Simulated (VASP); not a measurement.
# Fe in VASP: single point with PBEsol

Aim: the single point of Fe with PBEsol.

Everything below comes from runs of VASP 6.6.1. Logs are shortened: lines on timing, memory, paths and dates and some standing lists are left out, and cuts for length are marked.

## Step 1: The structure

The cell holds a slab with vacuum, 1 atom: a = 3.024 Å, b = 3.024 Å, c = 14.000 Å, α = 90.00°, β = 90.00°, γ = 90.00°.

The cell was built by a generator and needn't be a form met in nature.

## Step 2: Single point, PBEsol, collinear spin, typed start

INCAR

```
PREC = Accurate
ENCUT = 520
EDIFF = 1E-6
ISMEAR = -1
SIGMA = 0.05
LREAL = F
LASPH = T
NELM = 150
ALGO = Normal
ISIF = 2
LWAVE = F
LCHARG = F
ISPIN = 2
MAGMOM = 3.3
LORBIT = 11
LMAXMIX = 4
GGA = PS
NBANDS = 14
```

KPOINTS

```
Automatic mesh
0
Gamma
  12 12 1
```

POSCAR

```
Fe
1.0
    3.0240000000      0.0000000000      0.0000000000
    0.0000000000      3.0240000000      0.0000000000
    0.0000000000      0.0000000000     14.0000000000
Fe
1
Direct
    0.0000000000      0.0000000000      0.5000000000
```

Potentials or basis: VASP PAW PBE potentials, release 64 (Fe).

Started as:

```sh
$ cat potpaw_PBE.64/Fe/POTCAR > POTCAR
$ mpirun -np 1 vasp_std > vasp.out
```

OUTCAR:

```text
PREC = Accurate
   ENCUT = 520
   EDIFF = 1E-6
   ISMEAR = -1
   LREAL = F
   LASPH = T
   NELM = 150
   ISIF = 2
   ISPIN = 2
   LORBIT = 11
   GGA = PS

 ion  position               nearest neighbor table
   1  0.000  0.000  0.500-

  LATTYP: Found a simple tetragonal cell.
 ALAT       =     3.0240000000
 C/A-ratio  =     4.6296296296

  Lattice vectors:

 A1 = (   3.0240000000,   0.0000000000,   0.0000000000)
 A2 = (   0.0000000000,   3.0240000000,   0.0000000000)
 A3 = (   0.0000000000,   0.0000000000,  14.0000000000)

Analysis of symmetry for initial positions (statically):
=====================================================================
 Subroutine PRICEL returns:
 Original cell was already a primitive cell.

 Routine SETGRP: Setting up the symmetry group for a
 simple tetragonal supercell.

 Subroutine GETGRP returns: Found 16 space group operations
 (whereof 16 operations were pure point group operations)
 out of a pool of 16 trial point group operations.

The static configuration has the point symmetry D_4h.

Analysis of symmetry for dynamics (positions and initial velocities):
=====================================================================
 Subroutine PRICEL returns:
 Original cell was already a primitive cell.

 Routine SETGRP: Setting up the symmetry group for a
 simple tetragonal supercell.

 Subroutine GETGRP returns: Found 16 space group operations
 (whereof 16 operations were pure point group operations)
 out of a pool of 16 trial point group operations.

The dynamic configuration has the point symmetry D_4h.

Analysis of structural, dynamic, and magnetic symmetry:
=====================================================================
 Subroutine PRICEL returns:
 Original cell was already a primitive cell.

 Routine SETGRP: Setting up the symmetry group for a
 simple tetragonal supercell.

 Subroutine GETGRP returns: Found 16 space group operations
 (whereof 16 operations were pure point group operations)
 out of a pool of 16 trial point group operations.

The overall configuration has the point symmetry D_4h.

 Subroutine INISYM returns: Found 16 space group operations
 (whereof 16 operations are pure point group operations),
 and found     1 'primitive' translations

----------------------------------------------------------------------------------------

                                     Primitive cell

  volume of cell :     128.0241

  direct lattice vectors                    reciprocal lattice vectors
     3.024000000  0.000000000  0.000000000     0.330687831  0.000000000  0.000000000
     0.000000000  3.024000000  0.000000000     0.000000000  0.330687831  0.000000000
     0.000000000  0.000000000 14.000000000     0.000000000  0.000000000  0.071428571

  length of vectors
[... 119 lines left out ...]

 Free energy of the ion-electron system (eV)
  ---------------------------------------------------
  ext. energy  EPLUGINS =         0.00000000
  ---------------------------------------------------
  free energy    TOTEN  =        -5.36143633 eV

  energy without entropy =       -5.33623121  energy(sigma->0) =       -5.34883377

 E-fermi :  -2.9546     XC(G=0):  -2.7534

 val. band max:       -2.9632784029   @ k =   0.3333   0.3333   0.0000
 cond. band min:      -2.9487118781   @ k =   0.2500   0.2500   0.0000
 fundamental gap:      0.0145665248
 Fermi energy:        -2.9545810518

 spin component 1

 k-point     1 :       0.0000    0.0000    0.0000
  band No.  band energies     occupation
      1      -7.1920      1.00000
      2      -6.0477      1.00000
      3      -5.9974      1.00000
      4      -5.3769      1.00000
      5      -5.3769      1.00000
      6      -5.1419      1.00000
      7      -2.2367      0.00000
      8       0.6840      0.00000
      9       1.8568      0.00000
     10       2.2316      0.00000
     11       5.3772      0.00000
     12       5.8251      0.00000
     13       9.1363      0.00000
     14       9.1363      0.00000
[... 379 lines left out ...]
      3      -5.8352      1.00000
      4      -5.7163      1.00000
      5      -4.9090      1.00000
      6      -1.8937      0.00000
      7       0.9890      0.00000
      8       2.6065      0.00000
      9       4.3351      0.00000
     10       5.2923      0.00000
     11       5.7296      0.00000
     12       6.7176      0.00000
     13       6.7593      0.00000
     14       7.5525      0.00000

 [... further k-points ...]

 spin component 2

 k-point     1 :       0.0000    0.0000    0.0000
  band No.  band energies     occupation
      1      -6.4671      1.00000
      2      -3.5781      1.00000
      3      -2.7441      0.01462
      4      -2.3996      0.00002
      5      -2.3996      0.00002
      6      -1.8661      0.00000
      7      -1.6727      0.00000
      8       0.7802      0.00000
      9       1.9113      0.00000
     10       2.4084      0.00000
     11       5.4828      0.00000
     12       6.0265      0.00000
     13       9.8680      0.00000
     14       9.8680      0.00000
[... 379 lines left out ...]
      3      -2.9131      0.30371
      4      -2.3365      0.00000
      5      -2.1900      0.00000
      6      -0.9618      0.00000
      7       1.7407      0.00000
      8       3.3174      0.00000
      9       5.3200      0.00000
     10       5.3928      0.00000
     11       6.0839      0.00000
     12       6.8302      0.00000
     13       6.8323      0.00000
     14       8.0993      0.00000

 [... further k-points ...]
[... 5 lines left out ...]
  --------------------------------------------------------------------------------------
  -------------------------------------------------------------------------------------
  Total       -3.5761630     -3.5761630      0.0001928      0.0000000      0.0000000      0.0000000
  in kB      -44.7544554    -44.7544554      0.0024123      0.0000000      0.0000000      0.0000000
  external PRESSURE =     -29.8354995 kB  Pullay stress =       0.0000000 kB

 VOLUME and BASIS-vectors are now :
 -----------------------------------------------------------------------------
  energy-cutoff  :      520.00
  volume of cell :      128.02
      direct lattice vectors                 reciprocal lattice vectors
     3.024000000  0.000000000  0.000000000     0.330687831  0.000000000  0.000000000
     0.000000000  3.024000000  0.000000000     0.000000000  0.330687831  0.000000000
     0.000000000  0.000000000 14.000000000     0.000000000  0.000000000  0.071428571

 POSITION                                       TOTAL-FORCE (eV/Angst)
 -----------------------------------------------------------------------------------
      0.00000      0.00000      7.00000         0.000000      0.000000      0.000000
 -----------------------------------------------------------------------------------
    total drift:                               -0.000000     -0.000000      0.000000

  FREE ENERGIE OF THE ION-ELECTRON SYSTEM (eV)
  ---------------------------------------------------
  free  energy   TOTEN  =        -5.3614363269 eV

  energy  without entropy=       -5.3362312056  energy(sigma->0) =       -5.34883377

 total charge

# of ion       s       p       d       tot
------------------------------------------
    1        0.394   0.099   6.029   6.522

 magnetization (x)

# of ion       s       p       d       tot
------------------------------------------
    1        0.041   0.006   3.207   3.254
```

OSZICAR:

```text
N       E                     dE             d eps       ncg     rms          rms(c)
DAV:   1     0.320842730175E+02    0.32084E+02   -0.23292E+03  1568   0.380E+02
DAV:   2    -0.484086551823E+01   -0.36925E+02   -0.31892E+02  1628   0.862E+01
DAV:   3    -0.582493317589E+01   -0.98407E+00   -0.97618E+00  2054   0.181E+01
[... 17 lines left out ...]
DAV:  21    -0.536142236713E+01   -0.25174E-04   -0.65651E-07  1664   0.388E-03    0.782E-04
DAV:  22    -0.536143015109E+01   -0.77840E-05   -0.23147E-07  1640   0.161E-03    0.479E-04
DAV:  23    -0.536143401773E+01   -0.38666E-05   -0.14345E-07  1646   0.122E-03    0.323E-04
DAV:  24    -0.536143605194E+01   -0.20342E-05   -0.39176E-08  1616   0.578E-04    0.156E-04
DAV:  25    -0.536143632691E+01   -0.27497E-06   -0.34959E-09  1642   0.225E-04
   1 F= -.53614363E+01 E0= -.53488338E+01  d E =-.252051E-01  mag=     3.3746
```

stdout:

```text
POSCAR found type information on POSCAR Fe
 POSCAR found :  1 types and       1 ions
 scaLAPACK will be used
 -----------------------------------------------------------------------------
|                                                                             |
|                                                                             |
|     You enforced a specific xc type in the INCAR file but a different       |
|     I HOPE YOU KNOW WHAT YOU ARE DOING!                                     |
|                                                                             |
 -----------------------------------------------------------------------------

 LDA part: xc-table for (Slater+PW92), standard interpolation
 POSCAR, INCAR and KPOINTS ok, starting setup
 FFT: planning ... GRIDC
 FFT: planning ... GRID_SOFT
 FFT: planning ... GRID
 WAVECAR not read
 entering main loop
```

Run time: 55 s. Hardware: 1 thread of Intel Xeon 6975P-C (Granite Rapids), shared host; peak memory 0.3 GiB.

Results:

```
Free energy                                           : -5.3614 eV
Band gap on the k mesh                                : none (metal or under the smearing width)
Net moment                                            : 3.37 μB per cell
Site moments                                          : Fe +3.25 μB
Valence electrons inside the program's atomic spheres : Fe 6.52
```

Caveat: the PAW data sets were made with another functional, which shifts forces and pressure a little.
